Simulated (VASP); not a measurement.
# MnAu3 (P1) in VASP: further runs

Runs on MnAu3. Level: PBE. Tasks: single point.

All numbers are computed with VASP 6.6.1; they aren't measurements. Logs are shortened: lines on timing, memory, paths and dates and some standing lists are left out, and cuts for length are marked.

## Step 1: The cell of the first run

The typed cell holds 4 atoms: a = 5.109 Å, b = 4.974 Å, c = 5.179 Å, α = 92.44°, β = 89.17°, γ = 91.94°.

## Step 2: Single point, PBE, collinear spin, ferromagnetic start

File INCAR:

```
PREC     = Accurate       # precision mode
ENCUT    = 500            # plane-wave cutoff, eV
EDIFF    = 1E-6           # SCF threshold, eV
ISMEAR   = -1             # smearing method
SIGMA    = 0.15           # smearing width, eV
LREAL    = F              # projectors in reciprocal space
LASPH    = T              # aspherical terms in the spheres
NELM     = 200            # most SCF steps
ALGO     = Normal         # electronic algorithm
ISIF     = 2              # what is computed and relaxed
LWAVE    = F              # write WAVECAR
LCHARG   = F              # write CHGCAR
ISPIN    = 2              # spin polarisation
MAGMOM   = 1 0 0 0        # initial moments
LORBIT   = 11             # projections on sites
LMAXMIX  = 4              # l up to which the mixer works
GGA      = PE             # functional
NBANDS   = 35             # bands
GGA_COMPAT= F
```

File KPOINTS:

```
Automatic mesh
0
Gamma
  2 2 2
  0.5 0.5 0.5
```

File POSCAR:

```
MnAu3
1.0
    5.1078680000     -0.0851020000      0.0363000000
   -0.0851020000      4.9722030000     -0.1077480000
    0.0363000000     -0.1077480000      5.1777040000
Mn Au
1 3
Direct
    0.4477610000      0.3805570000      0.8250070000
    0.9565390000      0.3972020000      0.8196720000
    0.4586530000      0.9309770000      0.8179570000
    0.4556640000      0.3789270000      1.3220600000
```

Potentials or basis: VASP PAW PBE potentials, release 64 (Mn_pv, Au).

Run with:

```bash
$ cat potpaw_PBE.64/Mn_pv/POTCAR potpaw_PBE.64/Au/POTCAR > POTCAR
$ mpirun -np 1 vasp_std > vasp.out
```

OUTCAR:

```text
PREC = Accurate
   ENCUT = 500
   EDIFF = 1E-6
   ISMEAR = -1
   LREAL = F
   LASPH = T
   NELM = 200
   ISIF = 2
   ISPIN = 2
   LORBIT = 11
   GGA = PE

 ion  position               nearest neighbor table
   1  0.448  0.381  0.825-   3 2.24   2 2.51   4 2.58   2 2.60   4 2.60   3 2.74
   2  0.957  0.397  0.820-   1 2.51   1 2.60   3 3.38   3 3.52   4 3.60
   3  0.459  0.931  0.818-   1 2.24   1 2.74   4 3.36   2 3.38   4 3.47   2 3.52
   4  0.456  0.379  0.322-   1 2.58   1 2.60   3 3.36   3 3.47   2 3.60

  LATTYP: Found a triclinic cell.
 ALAT       =     7.2218660962
 B/A-ratio  =     0.7073941541
 C/A-ratio  =     1.5643920050
 COS(alpha) =     0.0016749537
 COS(beta)  =     0.6452032501
 COS(gamma) =     0.6970257529

  Lattice vectors:

 A1 = (   5.0715680000,   0.0226460000,  -5.1414040000)
 A2 = (   5.1078680000,  -0.0851020000,   0.0363000000)
 A3 = (   0.0125020000,  -4.7567070000, -10.2476600000)

Analysis of symmetry for initial positions (statically):
=====================================================================
 Subroutine PRICEL returns:
 Original cell was already a primitive cell.

 Routine SETGRP: Setting up the symmetry group for a
 triclinic supercell.

 Subroutine GETGRP returns: Found  1 space group operations
 (whereof  1 operations were pure point group operations)
 out of a pool of  2 trial point group operations.

The static configuration has the point symmetry C_1 .

Analysis of symmetry for dynamics (positions and initial velocities):
=====================================================================
 Subroutine PRICEL returns:
 Original cell was already a primitive cell.

 Routine SETGRP: Setting up the symmetry group for a
 triclinic supercell.

 Subroutine GETGRP returns: Found  1 space group operations
 (whereof  1 operations were pure point group operations)
 out of a pool of  2 trial point group operations.

The dynamic configuration has the point symmetry C_1 .

Analysis of structural, dynamic, and magnetic symmetry:
=====================================================================
 Subroutine PRICEL returns:
 Original cell was already a primitive cell.

 Routine SETGRP: Setting up the symmetry group for a
 triclinic supercell.

[... 109 lines left out ...]
  Fermi-wavevector in a.u.,A,eV,Ry     =   1.153804  2.180373 18.112934  1.331263
  Thomas-Fermi vector in A             =   2.290445
   LORBIT       =     11    0 simple, 1 ext, 2 COOP (PROOUT), +10 PAW based schemes
   GGA     = PE    functional components
   LHFCALC =     F    Hartree Fock is set to
   AEXX    =    0.0000 exact exchange contribution
   IVDW    =     0    specifies the selected vdW correction
   LEPSILON=     F    determine dielectric tensor
   LRPA    =     F    only Hartree local field effects (RPA)
 spin polarized calculation
  energy-cutoff  :      500.00
  volume of cell :      131.40
 maximum number of plane-waves:      3346
 NGX is ok and might be reduce to    40
   NGX = 19   NGY = 19   NGZ = 19

 number of electron      46.0000004 magnetization       4.1579905

 Free energy of the ion-electron system (eV)
  ---------------------------------------------------
  ext. energy  EPLUGINS =         0.00000000
  ---------------------------------------------------
  free energy    TOTEN  =       -13.93446827 eV

  energy without entropy =      -13.67887347  energy(sigma->0) =      -13.80667087

 E-fermi :   1.4511     XC(G=0):  -8.2958

 val. band max:        1.4124590960   @ k =   0.2500   0.2500   0.2500
 cond. band min:       1.4878988034   @ k =   0.2500  -0.2500   0.2500
 fundamental gap:      0.0754397074
 Fermi energy:         1.4511095695

 spin component 1

 k-point     1 :       0.2500    0.2500    0.2500
  band No.  band energies     occupation
      1     -48.7268      1.00000
      2     -48.6825      1.00000
      3     -48.6670      1.00000
      4      -4.2353      1.00000
      5      -3.4885      1.00000
      6      -3.1562      1.00000
[... 141 lines left out ...]
     34      11.0296      0.00000
     35      11.2205      0.00000
 Fermi energy:         1.4511095695

 spin component 2

 k-point     1 :       0.2500    0.2500    0.2500
  band No.  band energies     occupation
      1     -44.6803      1.00000
      2     -44.5807      1.00000
      3     -44.5485      1.00000
      4      -3.7215      1.00000
      5      -2.7505      1.00000
      6      -2.5680      1.00000
[... 141 lines left out ...]
     34      11.0656      0.00000
     35      11.4077      0.00000

------------------------ aborting loop because EDIFF is reached ----------------------------------------

  FORCE on cell =-STRESS in cart. coord.  units (eV):
  Direction    XX          YY          ZZ          XY          YZ          ZX
  --------------------------------------------------------------------------------------
  -------------------------------------------------------------------------------------
  Total        0.0019460      5.4453887     -0.9113936     -0.8994293     -0.6774137      0.2360230
  in kB        0.0237285     66.3976940    -11.1129681    -10.9670832     -8.2599626      2.8779186
  external PRESSURE =      18.4361515 kB  Pullay stress =       0.0000000 kB

 VOLUME and BASIS-vectors are now :
 -----------------------------------------------------------------------------
  energy-cutoff  :      500.00
  volume of cell :      131.40
      direct lattice vectors                 reciprocal lattice vectors
     5.107868000 -0.085102000  0.036300000     0.195841040  0.003323673 -0.001303843
    -0.085102000  4.972203000 -0.107748000     0.003323673  0.201265239  0.004165027
     0.036300000 -0.107748000  5.177704000    -0.001303843  0.004165027  0.193231614

 POSITION                                       TOTAL-FORCE (eV/Angst)
 -----------------------------------------------------------------------------------
      2.28467      1.76521      4.24689         0.072151      3.129557     -0.082076
      4.88183      1.80525      4.23594        -0.262265      0.026573     -0.045696
      2.29320      4.50184      4.15148         0.169100     -3.055782     -0.006563
      2.30691      1.81062      1.64324         0.021013     -0.100348      0.134336
 -----------------------------------------------------------------------------------
    total drift:                                0.000095      0.001826     -0.000244

  FREE ENERGIE OF THE ION-ELECTRON SYSTEM (eV)
  ---------------------------------------------------
  free  energy   TOTEN  =       -13.9344682738 eV

  energy  without entropy=      -13.6788734683  energy(sigma->0) =      -13.80667087

 total charge

# of ion       s       p       d       tot
------------------------------------------
    1        0.318   6.244   5.019  11.580
    2        0.713   0.097   8.783   9.592
    3        0.749   0.121   8.778   9.649
    4        0.704   0.093   8.782   9.578
--------------------------------------------------
tot          2.483   6.555  31.362  40.399

 magnetization (x)

# of ion       s       p       d       tot
------------------------------------------
    1        0.038   0.064   3.770   3.871
    2       -0.084   0.034   0.066   0.017
    3       -0.082   0.042   0.119   0.079
    4       -0.080   0.032   0.061   0.012
--------------------------------------------------
tot         -0.208   0.172   4.016   3.980
```

OSZICAR:

```text
N       E                     dE             d eps       ncg     rms          rms(c)
DAV:   1     0.302351621399E+03    0.30235E+03   -0.22864E+04   624   0.119E+03
DAV:   2    -0.250642289623E+01   -0.30486E+03   -0.28305E+03   569   0.286E+02
[... 11 lines left out ...]
DAV:  14    -0.139349666467E+02    0.12602E-02   -0.91848E-04   576   0.257E-01    0.290E-01
DAV:  15    -0.139345311826E+02    0.43546E-03   -0.52818E-04   566   0.277E-01    0.120E-01
DAV:  16    -0.139345119260E+02    0.19257E-04   -0.14121E-04   560   0.941E-02    0.772E-02
DAV:  17    -0.139344758805E+02    0.36046E-04   -0.43491E-05   560   0.849E-02    0.260E-02
DAV:  18    -0.139344684389E+02    0.74416E-05   -0.20115E-05   566   0.331E-02    0.857E-03
DAV:  19    -0.139344682738E+02    0.16511E-06   -0.24614E-06   532   0.209E-02
   1 F= -.13934468E+02 E0= -.13806671E+02  d E =-.255595E+00  mag=     4.1579
```

stdout:

```text
POSCAR found type information on POSCAR MnAu
 POSCAR found :  2 types and       4 ions
 scaLAPACK will be used
 LDA part: xc-table for (Slater+PW92), standard interpolation
 POSCAR, INCAR and KPOINTS ok, starting setup
 FFT: planning ... GRIDC
 FFT: planning ... GRID_SOFT
 FFT: planning ... GRID
 WAVECAR not read
 entering main loop
```

Run time: 88 s. Hardware: 1 thread of Intel Xeon 8481C, shared host; peak memory 0.27 GiB.

Results:

```
Free energy                                           : -13.9345 eV
Pressure                                              : 1.8 GPa
Largest force                                         : 3.131 eV/Å
Net moment                                            : 4.16 μB per cell
Site moments                                          : Mn +3.87; Au +0.02, +0.08, +0.01 μB
Valence electrons inside the program's atomic spheres : Mn 11.58; Au 9.59, 9.65, 9.58
```

Forces on the atoms (eV/Å):
```
Mn   0.072  3.130 -0.082
Au  -0.262  0.027 -0.046
Au   0.169 -3.056 -0.007
Au   0.021 -0.100  0.134
```

Stress tensor (GPa, compression positive):
```
 0.00 -1.10  0.29
-1.10  6.64 -0.83
 0.29 -0.83 -1.11
```

Caveat: the k points lie up to 0.63 Å⁻¹ apart; spin-orbit coupling is left out, which moves the levels of the heavy elements; forces of over 1 eV/Å act on the atoms, so gaps and moduli don't describe the material at rest.

## Step 3: Single point, PBE, collinear spin, ferromagnetic start

File INCAR:

```
SYSTEM = MnAu3
PREC = Accurate
ENCUT = 500
EDIFF = 1E-6
ISMEAR = -1
SIGMA = 0.15
LREAL = .FALSE.
LASPH = .TRUE.
NELM = 200
ALGO = Normal
ISIF = 2
LWAVE = .FALSE.
LCHARG = .FALSE.
ISPIN = 2
MAGMOM = 5 0 0 0
LORBIT = 11
LMAXMIX = 4
GGA = PE
NBANDS = 35
GGA_COMPAT = .FALSE.
```

KPOINTS is that of step 2.

POSCAR is that of step 2.

Potentials or basis: VASP PAW PBE potentials, release 64 (Mn_pv, Au).

Run with:

```bash
$ cat potpaw_PBE.64/Mn_pv/POTCAR potpaw_PBE.64/Au/POTCAR > POTCAR
$ mpirun -np 1 vasp_std > vasp.out
```

Wall time 70 s (1 thread of Intel Xeon 8481C, shared host); peak memory 0.27 GiB.

The run converged. Its results:

| Quantity | Value |
| --- | --- |
| Free energy | -13.9345 eV |
| Pressure | 1.9 GPa |
| Largest force | 3.131 eV/Å |
| Net moment | 4.16 μB per cell |
| Site moments | Mn +3.87; Au +0.02, +0.08, +0.01 μB |
| Valence electrons inside the program's atomic spheres | Mn 11.58; Au 9.59, 9.65, 9.58 |

Forces in eV/Å, atoms in the order of the input:
```
Mn   0.072  3.130 -0.082
Au  -0.262  0.027 -0.046
Au   0.169 -3.056 -0.007
Au   0.021 -0.100  0.134
```

Stress tensor (GPa, compression positive):
```
 0.02 -1.10  0.29
-1.10  6.65 -0.83
 0.29 -0.83 -1.10
```

Levels at points of the mesh, in eV from the Fermi level:
Spin up:
| k point | band 23 | band 24 | band 25 | band 26 | band 27 | band 28 |
| --- | --- | --- | --- | --- | --- | --- |
| (0.25, 0.25, 0.25) | -1.39 | -1.37 | -0.19 | -0.04 | 0.87 | 4.77 |
Spin down:
```csv
k point,band 18,band 19,band 20,band 21,band 22,band 23,band 24,band 25
"(0.25, 0.25, 0.25)",-2.11,-1.99,-0.66,-0.49,0.65,1.11,1.21,1.64
```

Caveat: the k points lie up to 0.63 Å⁻¹ apart; spin-orbit coupling is left out, which moves the levels of the heavy elements; forces of over 1 eV/Å act on the atoms, so gaps and moduli don't describe the material at rest.
